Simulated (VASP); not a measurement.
# Li5Sc3 (I4/mmm) in VASP: notebook

Li5Sc3 is run at these levels: PBEsol; tasks: single point, relaxation of volume and atoms at fixed shape.

Program: VASP 6.6.1. These are calculated values, not measurements. Logs are shortened: lines on timing, memory, paths and dates and some standing lists are left out, and cuts for length are marked.

**1. The cell of the first run**

It takes space group I4/mmm (No. 139, tetragonal). Conventional cell: a = 6.195 Å, b = 6.195 Å, c = 8.761 Å, α = 90.00°, β = 90.00°, γ = 90.00°. Within 4.1 Å of Sc (site symmetry mmm) lie 2 Sc at 3.10 Å and 10 Li at 3.10 Å. Sc (site symmetry 4/mmm) has 4 Sc at 3.10 Å and 8 Li at 3.10 Å within 4.1 Å. Within 4.1 Å of Li (site symmetry 2/m) lie 6 Sc at 3.10 Å and 6 Li at 3.10 Å. Within 4.1 Å of Li (site symmetry 4/mmm) lie 8 Li at 3.10 Å and 4 Sc at 3.10 Å.

**2. Single point, PBEsol**

INCAR

```
ALGO     = Normal         # electronic algorithm
EDIFF    = 1E-6           # SCF threshold, eV
ENCUT    = 750            # plane-wave cutoff, eV
GGA      = PS             # functional
GGA_COMPAT= False        
ISIF     = 2              # what is computed and relaxed
ISMEAR   = -1             # smearing method
LASPH    = True           # aspherical terms in the spheres
LCHARG   = True           # write CHGCAR
LELF     = True           # ELF
LREAL    = False          # projectors in reciprocal space
LVHAR    = True         
LWAVE    = False          # write WAVECAR
NBANDS   = 34             # bands
NELM     = 120            # most SCF steps
PREC     = Accurate       # precision mode
SIGMA    = 0.1            # smearing width, eV
```

KPOINTS

```
k-points
0
Gamma
  4 4 4
```

POSCAR

```
Li5Sc3
1.0
    0.0000000000      4.3806546176      4.3806546176
    4.3806546176      0.0000000000      4.3806546176
    4.3806546176      4.3806546176      0.0000000000
Sc Li
3 5
Direct
    0.0000000000      0.0000000000      0.0000000000
    0.5000000000      0.0000000000      0.0000000000
    0.5000000000      0.5000000000      0.5000000000
    0.0000000000      0.0000000000      0.5000000000
    0.0000000000      0.5000000000      0.0000000000
    0.0000000000      0.5000000000      0.5000000000
    0.5000000000      0.0000000000      0.5000000000
    0.5000000000      0.5000000000      0.0000000000
```

Potentials or basis: VASP PAW PBE potentials, release 64 (Sc_sv, Li_sv).

On the command line:

```console
$ cat potpaw_PBE.64/Sc_sv/POTCAR potpaw_PBE.64/Li_sv/POTCAR > POTCAR
$ mpirun -np 1 vasp_std > vasp.out
```

OUTCAR:

```text
EDIFF = 1E-6
   ENCUT = 750
   GGA = PS
   ISIF = 2
   ISMEAR = -1
   LASPH = True
   LREAL = False
   NELM = 120
   PREC = Accurate

 ion  position               nearest neighbor table
   1  0.000  0.000  0.000-   2 3.10   2 3.10
   2  0.500  0.000  0.000-   1 3.10   3 3.10   3 3.10   1 3.10
   3  0.500  0.500  0.500-   2 3.10   2 3.10
   4  0.000  0.000  0.500-
   5  0.000  0.500  0.000-
   6  0.000  0.500  0.500-
   7  0.500  0.000  0.500-
   8  0.500  0.500  0.000-

  LATTYP: Found a face centered cubic cell.
 ALAT       =     8.7613092352

  Lattice vectors:

 A1 = (   0.0000000000,   4.3806546176,   4.3806546176)
 A2 = (   4.3806546176,   0.0000000000,   4.3806546176)
 A3 = (   4.3806546176,   4.3806546176,   0.0000000000)

Analysis of symmetry for initial positions (statically):
=====================================================================
 Subroutine PRICEL returns:
 Original cell was already a primitive cell.

 Routine SETGRP: Setting up the symmetry group for a
 face centered cubic supercell.

 Subroutine GETGRP returns: Found 16 space group operations
 (whereof  8 operations were pure point group operations)
 out of a pool of 48 trial point group operations.

The static configuration has the point symmetry D_2h.
 The point group associated with its full space group is D_4h.

Analysis of symmetry for dynamics (positions and initial velocities):
=====================================================================
 Subroutine PRICEL returns:
 Original cell was already a primitive cell.

 Routine SETGRP: Setting up the symmetry group for a
 face centered cubic supercell.

 Subroutine GETGRP returns: Found 16 space group operations
 (whereof  8 operations were pure point group operations)
 out of a pool of 48 trial point group operations.

The dynamic configuration has the point symmetry D_2h.
 The point group associated with its full space group is D_4h.

 Subroutine INISYM returns: Found 16 space group operations
 (whereof  8 operations are pure point group operations),
 and found     1 'primitive' translations

----------------------------------------------------------------------------------------

                                     Primitive cell

  volume of cell :     168.1307

  direct lattice vectors                    reciprocal lattice vectors
     0.000000000  4.380654618  4.380654618    -0.114138192  0.114138192  0.114138192
     4.380654618  0.000000000  4.380654618     0.114138192 -0.114138192  0.114138192
     4.380654618  4.380654618  0.000000000     0.114138192  0.114138192 -0.114138192

  length of vectors
     6.195181172  6.195181172  6.195181172     0.197693148  0.197693148  0.197693148

  position of ions in fractional coordinates (direct lattice)
     0.000000000  0.000000000  0.000000000
     0.500000000  0.000000000  0.000000000
     0.500000000  0.500000000  0.500000000
     0.000000000  0.000000000  0.500000000
     0.000000000  0.500000000  0.000000000
     0.000000000  0.500000000  0.500000000
     0.500000000  0.000000000  0.500000000
     0.500000000  0.500000000  0.000000000

  ion indices of the primitive-cell ions
   primitive index   ion index
                 1           1
                 2           2
                 3           3
                 4           4
                 5           5
                 6           6
                 7           7
                 8           8

----------------------------------------------------------------------------------------

 KPOINTS: k-points

Automatic generation of k-mesh.
 Grid dimensions read from file:
 generate k-points for:    4    4    4

 Generating k-lattice:

  Cartesian coordinates                     Fractional coordinates (reciprocal lattice)
    -0.028534548  0.028534548  0.028534548     0.250000000  0.000000000  0.000000000
     0.028534548 -0.028534548  0.028534548     0.000000000  0.250000000  0.000000000
     0.028534548  0.028534548 -0.028534548     0.000000000  0.000000000  0.250000000

  Length of vectors
     0.049423287  0.049423287  0.049423287

  Shift w.r.t. Gamma in fractional coordinates (k-lattice)
     0.000000000  0.000000000  0.000000000

 Subroutine IBZKPT returns following result:
 ===========================================

 Found     13 irreducible k-points:

 Following reciprocal coordinates:
            Coordinates               Weight
  0.000000  0.000000  0.000000      1.000000
  0.250000  0.000000  0.000000      8.000000
  0.500000  0.000000  0.000000      4.000000
  0.250000  0.250000  0.000000      4.000000
  0.000000  0.250000  0.250000      2.000000
  0.500000  0.250000  0.000000     16.000000
  0.000000  0.500000  0.250000      8.000000
 -0.250000  0.250000  0.000000      8.000000
  0.000000 -0.250000  0.250000      4.000000
  0.500000  0.500000  0.000000      2.000000
  0.000000  0.500000  0.500000      1.000000
 -0.250000  0.500000  0.250000      4.000000
  0.500000  0.250000 -0.250000      2.000000
   k-points           NKPTS =     13   k-points in BZ     NKDIM =     13   number of bands    NBANDS=     34
   number of dos      NEDOS =    301   number of ions     NIONS =      8
   total plane-waves  NPLWV = 175616
   dimension x,y,z NGX =    56 NGY =   56 NGZ =   56
   dimension x,y,z NGXF=   112 NGYF=  112 NGZF=  112
   ions per type =               3   5
   NGX,Y,Z   is equivalent  to a cutoff of  15.03, 15.03, 15.03 a.u.
   NGXF,Y,Z  is equivalent  to a cutoff of  30.05, 30.05, 30.05 a.u.
 SYSTEM =  unknown system
   PREC   = accura    normal or accurate (medium, high low for compatibility)
   ISTART =      0    job   : 0-new  1-cont  2-samecut
   ICHARG =      2    charge: 1-file 2-atom 10-const
   ISPIN  =      1    spin polarized calculation?
   LNONCOLLINEAR =      F non collinear calculations
   LSORBIT =      F    spin-orbit coupling
   LASPH  =      T    aspherical Exc in radial PAW
   ENCUT  =  750.0 eV  55.12 Ry    7.42 a.u.  13.83 13.83 13.83*2*pi/ulx,y,z
   NELM   =    120;   NELMIN=  2; NELMDL= -5     # of ELM steps
   EDIFF  = 0.1E-05   stopping-criterion for ELM
   LREAL  =      F    real-space projection
[... 7 lines left out ...]
   TEBEG  =    0.0;   TEEND  =   0.0 temperature during run
   PSTRESS=    0.0 pullay stress
   NELECT =      48.0000    total number of electrons
   NUPDOWN=      -1.0000    fix difference up-down
   EMIN   =  10.00;   EMAX   =-10.00  energy-range for DOS
   EFERMI =   0.00;   METHOD = LEGACY
   ISMEAR =    -1;   SIGMA  =   0.10  broadening in eV -4-tet -1-fermi 0-gaus
   EFERMI_NEDOS =   21; number of points for ismear=-14 and -15
   IALGO  =     38    algorithm
   IMIX   =      4    mixing-type and parameters
     AMIX     =   0.40;   BMIX     =  1.00
     AMIX_MAG =   1.60;   BMIX_MAG =  1.00
  volume/ion in A,a.u.               =      21.02       141.83
  Fermi-wavevector in a.u.,A,eV,Ry     =   1.077969  2.037066 15.810200  1.162017
  Thomas-Fermi vector in A             =   2.213895
   LORBIT       =      0    0 simple, 1 ext, 2 COOP (PROOUT), +10 PAW based schemes
   GGA     = PS    functional components
   LHFCALC =     F    Hartree Fock is set to
   AEXX    =    0.0000 exact exchange contribution
   IVDW    =     0    specifies the selected vdW correction
   LEPSILON=     F    determine dielectric tensor
   LRPA    =     F    only Hartree local field effects (RPA)
 non-spin polarized calculation
  energy-cutoff  :      750.00
  volume of cell :      168.13
 maximum number of plane-waves:      7884
   NGX = 27   NGY = 27   NGZ = 27

 number of electron      47.9999991 magnetization

 Free energy of the ion-electron system (eV)
  ---------------------------------------------------
  ext. energy  EPLUGINS =         0.00000000
  ---------------------------------------------------
  free energy    TOTEN  =       -27.80814289 eV

  energy without entropy =      -27.48128096  energy(sigma->0) =      -27.64471193

 E-fermi :   1.9883     XC(G=0):  -8.4653

 val. band max:        1.9618335947   @ k =   0.0000  -0.2500   0.2500
 cond. band min:       1.9925810537   @ k =  -0.2500   0.5000   0.2500
 fundamental gap:      0.0307474590
 Fermi energy:         1.9883498894

 k-point     1 :       0.0000    0.0000    0.0000
  band No.  band energies     occupation
      1     -47.8299      2.00000
      2     -47.8273      2.00000
      3     -47.4161      2.00000
      4     -43.5294      2.00000
      5     -43.0276      2.00000
      6     -43.0217      2.00000
[... 26 lines left out ...]
     33       3.7609      0.00000
     34       3.7617      0.00000

 k-point     2 :       0.2500    0.0000    0.0000
  band No.  band energies     occupation
      1     -47.8294      2.00000
      2     -47.8274      2.00000
      3     -47.4166      2.00000
      4     -43.5294      2.00000
      5     -43.0268      2.00000
      6     -43.0226      2.00000
[... 26 lines left out ...]
     33       4.0567      0.00000
     34       4.1623      0.00000

 k-point     3 :       0.5000    0.0000    0.0000
  band No.  band energies     occupation
      1     -47.8286      2.00000
      2     -47.8278      2.00000
      3     -47.4170      2.00000
      4     -43.5294      2.00000
      5     -43.0248      2.00000
      6     -43.0247      2.00000
[... 26 lines left out ...]
     33       4.3702      0.00000
     34       4.4560      0.00000
[... 297 lines left out ...]
 k-point    12 :      -0.2500    0.5000    0.2500
  band No.  band energies     occupation
      1     -47.8286      2.00000
      2     -47.8278      2.00000
      3     -47.4170      2.00000
      4     -43.5294      2.00000
      5     -43.0261      2.00000
      6     -43.0218      2.00000
[... 26 lines left out ...]
     33       4.0274      0.00000
     34       4.1981      0.00000

 k-point    13 :       0.5000    0.2500   -0.2500
  band No.  band energies     occupation
      1     -47.8278      2.00000
      2     -47.8278      2.00000
      3     -47.4179      2.00000
      4     -43.5294      2.00000
      5     -43.0218      2.00000
      6     -43.0218      2.00000
[... 26 lines left out ...]
     33       3.4041      0.00000
     34       3.7691      0.00000

------------------------ aborting loop because EDIFF is reached ----------------------------------------

  FORCE on cell =-STRESS in cart. coord.  units (eV):
  Direction    XX          YY          ZZ          XY          YZ          ZX
  --------------------------------------------------------------------------------------
  -------------------------------------------------------------------------------------
  Total        0.2809080     -0.3006424     -0.3006424      0.0000000     -0.0000000      0.0000000
  in kB        2.6768724     -2.8649284     -2.8649284      0.0000000     -0.0000000      0.0000000
  external PRESSURE =      -1.0176615 kB  Pullay stress =       0.0000000 kB

 VOLUME and BASIS-vectors are now :
 -----------------------------------------------------------------------------
  energy-cutoff  :      750.00
  volume of cell :      168.13
      direct lattice vectors                 reciprocal lattice vectors
     0.000000000  4.380654618  4.380654618    -0.114138192  0.114138192  0.114138192
     4.380654618  0.000000000  4.380654618     0.114138192 -0.114138192  0.114138192
     4.380654618  4.380654618  0.000000000     0.114138192  0.114138192 -0.114138192

 POSITION                                       TOTAL-FORCE (eV/Angst)
 -----------------------------------------------------------------------------------
      0.00000      0.00000      0.00000         0.000000      0.000000      0.000000
      0.00000      2.19033      2.19033         0.000000      0.000000     -0.000000
      4.38065      4.38065      4.38065        -0.000000      0.000000      0.000000
      2.19033      2.19033      0.00000        -0.000000     -0.000000     -0.000000
      2.19033      0.00000      2.19033        -0.000000     -0.000000     -0.000000
      4.38065      2.19033      2.19033        -0.000000     -0.000000     -0.000000
      2.19033      4.38065      2.19033        -0.000000     -0.000000     -0.000000
      2.19033      2.19033      4.38065         0.000000      0.000000     -0.000000
 -----------------------------------------------------------------------------------
    total drift:                                0.000000      0.000000     -0.000000

  FREE ENERGIE OF THE ION-ELECTRON SYSTEM (eV)
  ---------------------------------------------------
  free  energy   TOTEN  =       -27.8081428931 eV

  energy  without entropy=      -27.4812809576  energy(sigma->0) =      -27.64471193
```

It took 1.9 min on 1 thread of Intel Xeon 6975P-C (Granite Rapids), shared host; peak memory 0.45 GiB.

What came out:

- Free energy: -27.8081 eV
- Pressure: -0.1 GPa
- Band gap on the k mesh: zero (bands 24 and 25 overlap by 0.41 eV)

Caveat: the PAW data sets were made with another functional, which shifts forces and pressure a little.

(Continued in part 2 of 2.)
